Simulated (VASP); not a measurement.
## Band-edge properties of SnGe2 (Fm-3m)

Wanted: where the band edges of SnGe2 lie, how heavy the carriers are and how strain moves the gap. The cell is generated by rule, not measured, and may not be a known phase.

Main program and level: VASP 6.6.1; PBEsol; plane waves and PAW (Sn_d, Ge_d), in the first sound run; inputs show where later runs differ.

This is a report of a sequence of runs, with most program output left out.

The structure was built from a prototype and need not be the compound's stable phase.

**1. Set-up**

The structure is cubic, space group Fm-3m (No. 225). Conventional cell: a = 6.232 Å, b = 6.232 Å, c = 6.232 Å, α = 90.00°, β = 90.00°, γ = 90.00°. Sn has 8 Ge at 2.70 Å nearest. Nearest to Ge lie 4 Sn at 2.70 Å. Farther neighbours are not listed.

**2. Relaxation of the atoms**

The cell is kept as given; the atoms are relaxed first, so that no residual force shifts the band edges.

The input, INCAR:

```
SYSTEM = SnGe2
PREC = Accurate
ENCUT = 410
EDIFF = 1E-06
NELM = 100
ISMEAR = 0
SIGMA = 0.02
LREAL = .FALSE.
ALGO = Normal
GGA = PS
NBANDS = 27
LORBIT = 11
LWAVE = .FALSE.
LCHARG = .FALSE.
KPAR = 4
IBRION = 2
NSW = 40
ISIF = 2
EDIFFG = -0.005
```

The input, POSCAR:

```
SnGe2
1.0
    0.0000000000      3.1160700000      3.1160700000
    3.1160700000      0.0000000000      3.1160700000
    3.1160700000      3.1160700000      0.0000000000
Sn Ge
1 2
Direct
    0.0000000000      0.0000000000      0.0000000000
    0.2500000000      0.2500000000      0.2500000000
    0.7500000000      0.7500000000      0.7500000000
```

The input, KPOINTS:

```
Automatic mesh
0
Gamma
8 8 8
0 0 0
```

Potentials, in the order of the species: Sn_d and Ge_d (PBE family, release 64).

Launch:

```
mpirun -np 4 vasp_std
```

Elapsed: 6 s, on 4 MPI ranks of Intel Xeon 6975P-C (Granite Rapids), shared host; peak memory 0.66 GiB.

The PAW data sets were made with PBE, which is usual practice but a small mismatch for other functionals. The run keeps the 48 symmetry operations of its start, so it cannot find a distortion of lower symmetry.

The forces vanish from the start, and no atom moves.

Numbers from this step:

```
SCF cycles              : 11
electrons               : 42
bands                   : 27
irreducible k-points    : 29
symmetry operations     : 48
free energy (TOTEN)     : -12.45 eV
energy at zero smearing : -12.44 eV
Fermi energy            : 8.154 eV
pressure                : 16.75 GPa
metallic                : yes
```

**3. Bands on a dense mesh**

A dense even mesh and a path are solved together, since either alone can miss a band edge.

INCAR, as its differences from that of step 2:

```diff
@@ -10,3 +10,3 @@
 GGA = PS
-NBANDS = 27
+NBANDS = 34
 LORBIT = 11
@@ -15,5 +15,2 @@
 KPAR = 4
-IBRION = 2
-NSW = 40
 ISIF = 2
-EDIFFG = -0.005
```

POSCAR is that of step 2.

The input, KPOINTS:

```
Automatic mesh
0
Gamma
12 12 12
0 0 0
```

The input, KPOINTS_OPT:

```
Line mode
24
Line-mode
Reciprocal
  0.00000000   0.00000000   0.00000000 GAMMA
  0.50000000   0.00000000   0.50000000 X

  0.50000000   0.00000000   0.50000000 X
  0.50000000   0.25000000   0.75000000 W

  0.50000000   0.25000000   0.75000000 W
  0.37500000   0.37500000   0.75000000 K

  0.37500000   0.37500000   0.75000000 K
  0.00000000   0.00000000   0.00000000 GAMMA

  0.00000000   0.00000000   0.00000000 GAMMA
  0.50000000   0.50000000   0.50000000 L

  0.50000000   0.50000000   0.50000000 L
  0.62500000   0.25000000   0.62500000 U

  0.62500000   0.25000000   0.62500000 U
  0.50000000   0.25000000   0.75000000 W

  0.50000000   0.25000000   0.75000000 W
  0.50000000   0.50000000   0.50000000 L

  0.50000000   0.50000000   0.50000000 L
  0.37500000   0.37500000   0.75000000 K

  0.62500000   0.25000000   0.62500000 U
  0.50000000   0.00000000   0.50000000 X
```

Launch:

```
mpirun -np 4 vasp_std
```

Run time: 36 s. Hardware: 4 MPI ranks; peak memory 1.1 GiB; 2.4 min of CPU time.

This step gave:

* bands: 34
* irreducible k-points: 72
* free energy (TOTEN): -12.43 eV
* energy at zero smearing: -12.43 eV
* Fermi energy: 8.142 eV
* pressure: 17.16 GPa

The electronic bands at the labelled points (eV, zero at the Fermi level; # counts the bands kept):

```csv
point,#2,#3,#4,#5,#6,#7,#8,#9
Γ,-1.65,-1.65,-1.65,-0.92,-0.92,-0.92,-0.41,3.23
0.48 of the way,-5.26,-4.04,-4.04,0.11,1.28,1.90,1.90,3.41
X,-7.30,-5.16,-5.16,-1.18,4.19,4.19,5.51,6.12
0.48 of the way,-8.21,-5.49,-3.81,-0.30,1.93,4.33,5.09,5.28
W,-9.26,-5.81,-1.17,-1.17,1.49,2.66,4.70,4.81
0.52 of the way,-8.55,-5.44,-2.78,0.39,1.01,3.65,3.69,4.91
K,-8.30,-4.67,-3.96,0.81,1.68,2.35,4.89,4.92
0.48 of the way,-6.05,-2.58,-2.04,-1.55,-0.52,2.10,2.61,2.84
Γ,-1.65,-1.65,-1.65,-0.92,-0.92,-0.92,-0.41,3.23
0.48 of the way,-3.85,-2.61,-2.61,-0.63,-0.36,-0.36,2.81,3.31
L,-4.31,-3.08,-3.08,-0.79,-0.79,-0.66,5.26,5.82
0.48 of the way,-6.43,-3.84,-2.95,-0.59,0.45,2.09,3.15,5.27
U,-8.30,-4.67,-3.96,0.81,1.68,2.35,4.89,4.92
0.48 of the way,-8.55,-5.44,-2.78,0.39,1.01,3.65,3.69,4.91
W,-9.26,-5.81,-1.17,-1.17,1.49,2.66,4.70,4.81
0.48 of the way,-7.03,-4.65,-1.73,-1.55,1.72,2.71,2.79,3.96
L,-4.31,-3.08,-3.08,-0.79,-0.79,-0.66,5.26,5.82
0.52 of the way,-6.66,-3.93,-3.05,-0.39,0.62,2.38,2.93,5.18
K,-8.30,-4.67,-3.96,0.81,1.68,2.35,4.89,4.92
jump to U,-8.30,-4.67,-3.96,0.81,1.68,2.35,4.89,4.92
0.48 of the way,-7.92,-5.02,-4.63,-0.60,3.10,3.49,5.35,6.18
X,-7.30,-5.16,-5.16,-1.18,4.19,4.19,5.51,6.12
```

Of the projections kept (Sn, Ge), the largest for each band there; the rest of the weight can lie on other orbitals:

```csv
point,#2,#3,#4,#5,#6,#7,#8,#9
Γ,Ge 0.84,Ge 0.84,Ge 0.84,Sn 0.69,Sn 0.69,Sn 0.69,Sn 0.70,Ge 0.96
X,Ge 0.93,Ge 0.57,Ge 0.57,Sn 0.53,Ge 0.87,Ge 0.87,Ge 1.00,Sn 0.60
W,Sn 0.78,Ge 0.61,Ge 0.74,Ge 0.74,Ge 0.56,Sn 0.71,Ge 0.85,Ge 1.00
K,Ge 0.61,Ge 0.57,Ge 0.74,Ge 0.53,Ge 0.70,Ge 0.88,Sn 0.55,Ge 0.95
Γ,Ge 0.84,Ge 0.84,Ge 0.84,Sn 0.69,Sn 0.69,Sn 0.69,Sn 0.70,Ge 0.96
L,Ge 0.56,Sn 0.50,Sn 0.50,Ge 0.84,Ge 0.84,Ge 0.92,Ge 0.74,Ge 0.55
```

At 17.2 GPa the cell is away from the equilibrium volume of this level: left free, it would expand.

**4. Bands with spin-orbit coupling**

This step: PBEsol, spin-orbit coupling; plane waves and PAW (Sn_d, Ge_d); invented cell (VASP 6.6.1).

Spin-orbit coupling can split and shift the band edges, more so for heavy elements, so the bands are solved again with spinors.

INCAR, as its differences from that of step 3:

```diff
@@ -10,3 +10,8 @@
 GGA = PS
-NBANDS = 34
+LNONCOLLINEAR = .TRUE.
+MAGMOM = 0 0 0 0 0 0 0 0 0
+NBANDS = 54
+GGA_COMPAT = .FALSE.
+LASPH = .TRUE.
+LSORBIT = .TRUE.
 LORBIT = 11
```

POSCAR is that of step 3.

The input, KPOINTS:

```
Automatic mesh
0
Gamma
8 8 8
0 0 0
```

KPOINTS_OPT, as its differences from that of step 3:

```diff
@@ -1,3 +1,3 @@
 Line mode
-24
+16
 Line-mode
```

Launch:

```
mpirun -np 4 vasp_ncl
```

Elapsed: 1.7 min, on 4 MPI ranks; peak memory 1.5 GiB; 6.8 min of CPU time.

LASPH is on here and off in scalar runs of this session, so a comparison with those holds both changes.

This step gave:

* SCF cycles: 12
* bands: 54
* irreducible k-points: 29
* free energy (TOTEN): -12.51 eV
* energy at zero smearing: -12.51 eV
* Fermi energy: 8.150 eV
* pressure: 16.82 GPa

The spin moment in the PAW sphere vanishes on all atoms.

On-site spin-orbit energy by atom:

```csv
atom,on-site spin-orbit energy (eV)
Sn1,-0.102
Ge2,-0.018
Ge3,-0.018
```

Electronic bands along the path, in eV, zero at the Fermi level; # counts the bands kept:

```csv
point,#9,#10,#11,#12,#13,#14,#15,#16
Γ,-1.32,-1.32,-0.75,-0.75,-0.75,-0.75,-0.43,-0.43
0.47 of the way,0.15,0.15,1.14,1.14,1.68,1.68,1.92,1.92
X,-1.19,-1.19,4.04,4.04,4.29,4.29,5.48,5.48
0.47 of the way,-0.35,-0.35,1.97,1.97,4.30,4.30,5.12,5.12
W,-1.16,-1.16,1.47,1.47,2.64,2.64,4.67,4.67
0.53 of the way,0.39,0.39,0.99,0.99,3.57,3.57,3.72,3.72
K,0.79,0.79,1.65,1.65,2.33,2.33,4.82,4.82
0.53 of the way,-1.78,-1.78,-0.77,-0.77,1.99,1.99,2.28,2.28
Γ,-1.32,-1.32,-0.75,-0.75,-0.75,-0.75,-0.43,-0.43
0.47 of the way,-0.67,-0.67,-0.46,-0.46,-0.28,-0.28,2.78,2.78
L,-0.85,-0.85,-0.76,-0.76,-0.69,-0.69,5.24,5.24
0.47 of the way,-0.67,-0.67,0.38,0.38,1.98,1.98,3.18,3.18
U,0.79,0.79,1.65,1.65,2.33,2.33,4.82,4.82
0.53 of the way,0.19,0.19,1.04,1.04,3.50,3.50,3.80,3.80
W,-1.16,-1.16,1.47,1.47,2.64,2.64,4.67,4.67
0.53 of the way,-1.61,-1.61,1.28,1.28,2.30,2.30,3.02,3.02
L,-0.85,-0.85,-0.76,-0.76,-0.69,-0.69,5.24,5.24
0.53 of the way,-0.36,-0.36,0.65,0.65,2.42,2.42,2.86,2.86
K,0.79,0.79,1.65,1.65,2.33,2.33,4.82,4.82
jump to U,0.79,0.79,1.65,1.65,2.33,2.33,4.82,4.82
0.47 of the way,-0.59,-0.59,3.01,3.01,3.46,3.46,5.31,5.31
X,-1.19,-1.19,4.04,4.04,4.29,4.29,5.48,5.48
```

Of the projections kept (Sn, Ge), the largest for each band there; the rest of the weight can lie on other orbitals:

```csv
point,#9,#10,#11,#12,#13,#14,#15,#16
Γ,Sn 0.70,Sn 0.70,Sn 0.69,Sn 0.69,Sn 0.69,Sn 0.69,Sn 0.70,Sn 0.70
X,Sn 0.53,Sn 0.53,Ge 0.87,Ge 0.87,Ge 0.87,Ge 0.87,Ge 1.00,Ge 1.00
W,Ge 0.74,Ge 0.74,Ge 0.56,Ge 0.56,Sn 0.71,Sn 0.71,Ge 0.85,Ge 0.85
K,Ge 0.53,Ge 0.53,Ge 0.71,Ge 0.71,Ge 0.87,Ge 0.87,Ge 0.66,Ge 0.66
Γ,Sn 0.70,Sn 0.70,Sn 0.69,Sn 0.69,Sn 0.69,Sn 0.69,Sn 0.70,Sn 0.70
L,Ge 0.84,Ge 0.84,Ge 0.84,Ge 0.84,Ge 0.92,Ge 0.92,Ge 0.74,Ge 0.74
```

**5. Orbitals for bands with HSE06, ENCUT 410**

This step: PBE; plane waves and PAW (Sn_d, Ge_d); invented cell (VASP 6.6.1).

The hybrid starts from PBE orbitals, which saves many expensive cycles.

The input, INCAR:

```
SYSTEM = SnGe2
PREC = Accurate
ENCUT = 410
EDIFF = 1E-05
NELM = 100
ISMEAR = 0
SIGMA = 0.02
LREAL = .FALSE.
ALGO = Normal
GGA = PE
NBANDS = 27
LORBIT = 11
LWAVE = .TRUE.
LCHARG = .FALSE.
KPAR = 4
```

POSCAR is that of step 4.

The input, KPOINTS:

```
Automatic mesh
0
Gamma
4 4 4
0 0 0
```

Launch:

```
mpirun -np 4 vasp_std
```

The job ended after 2.8 s (4 MPI ranks; peak memory 0.61 GiB).

The k-mesh is coarse for a metal.

This step gave:

```
SCF cycles              : 11
bands                   : 27
irreducible k-points    : 8
free energy (TOTEN)     : -10.79 eV
energy at zero smearing : -10.79 eV
Fermi energy            : 8.342 eV
pressure                : 21.66 GPa
```

The run ends at a pressure of 21.66 GPa.

**6. Bands with HSE06, ENCUT 410**

This step: HSE06; plane waves and PAW (Sn_d, Ge_d); invented cell (VASP 6.6.1).

A quarter of screened exact exchange corrects much of the semilocal gap error; its cost forces a coarser mesh.

The input, INCAR:

```
SYSTEM = SnGe2
PREC = Accurate
ENCUT = 410
EDIFF = 1E-06
NELM = 100
ISMEAR = 0
SIGMA = 0.02
LREAL = .FALSE.
ALGO = Normal
LHFCALC = .TRUE.
AEXX = 0.25
GGA = PE
HFSCREEN = 0.2
LASPH = .TRUE.
NBANDS = 27
PRECFOCK = Fast
LORBIT = 11
LWAVE = .FALSE.
LCHARG = .FALSE.
KPAR = 4
ISIF = 2
```

POSCAR is that of step 5.

KPOINTS is that of step 5.

KPOINTS_OPT, as its differences from that of step 4:

```diff
@@ -1,3 +1,3 @@
 Line mode
-16
+8
 Line-mode
```

The WAVECAR or CHGCAR of an earlier step is read.

Launch:

```
mpirun -np 4 vasp_std
```

Wall time 2.3 min (4 MPI ranks).

The run ended with an error.

VASP's message: “internal error in CHECK_GEN_LAYOUT: G-vectors changed at ik:16 old: 1144 new: 1143”. No number of this run is used.

**7. Orbitals for bands with HSE06, ENCUT 417**

Against the failed run before it, this one has the cutoff, the threshold and the exact exchange changed.

This step: PBE; plane waves and PAW (Sn_d, Ge_d); invented cell (VASP 6.6.1).

The input, INCAR:

```
SYSTEM = SnGe2
PREC = Accurate
ENCUT = 417
EDIFF = 1E-05
NELM = 100
ISMEAR = 0
SIGMA = 0.02
LREAL = .FALSE.
ALGO = Normal
GGA = PE
NBANDS = 27
LORBIT = 11
LWAVE = .TRUE.
LCHARG = .FALSE.
KPAR = 4
```

POSCAR is that of step 6.

KPOINTS is that of step 6.

Launch:

```
mpirun -np 4 vasp_std
```

Run time: 3 s. Hardware: 4 MPI ranks; peak memory 0.63 GiB.

This step gave:

```
pressure : 21.67 GPa
```

The run ends at a pressure of 21.67 GPa.

**8. Bands with HSE06, ENCUT 417**

This step: HSE06; plane waves and PAW (Sn_d, Ge_d); invented cell (VASP 6.6.1).

The input, INCAR:

```
SYSTEM = SnGe2
PREC = Accurate
ENCUT = 417
EDIFF = 1E-06
NELM = 100
ISMEAR = 0
SIGMA = 0.02
LREAL = .FALSE.
ALGO = Normal
LHFCALC = .TRUE.
AEXX = 0.25
GGA = PE
HFSCREEN = 0.2
LASPH = .TRUE.
NBANDS = 27
PRECFOCK = Fast
LORBIT = 11
LWAVE = .FALSE.
LCHARG = .FALSE.
KPAR = 4
ISIF = 2
```

POSCAR is that of step 7.

KPOINTS is that of step 7.

KPOINTS_OPT is that of step 6.

The WAVECAR or CHGCAR of an earlier step is read.

Launch:

```
mpirun -np 4 vasp_std
```

Run time: 2.3 min. Hardware: 4 MPI ranks.

The run ended with an error.

VASP's message: “internal error in CHECK_GEN_LAYOUT: G-vectors changed at ik:14 old: 1168 new: 1167”. No number of this run is used.

**9. Results**

```
gap, PBEsol                  : none
gap with spin-orbit coupling : none
```

**Reading.** At this level the bands overlap or touch. Masses were not obtained, since there is no gap at this level. The strain response was not obtained, since there is no gap at this level.

[Lines on the potential files, build, host, timing and source positions are cut from VASP's logs without a mark.]

[Logs are printed without paths, hosts, clocks, repeated set-up lines and the standing remarks that a program may print on its own settings, such as how far it seeks lower states.]

[Hosts, paths, dates, database ids (printed as entryN), source tags and the programs' standing remarks are cut or masked in the printed files.]

[In band tables of VASP the shares of atoms and orbitals are scaled to a sum of 1 inside the atoms' spheres.]
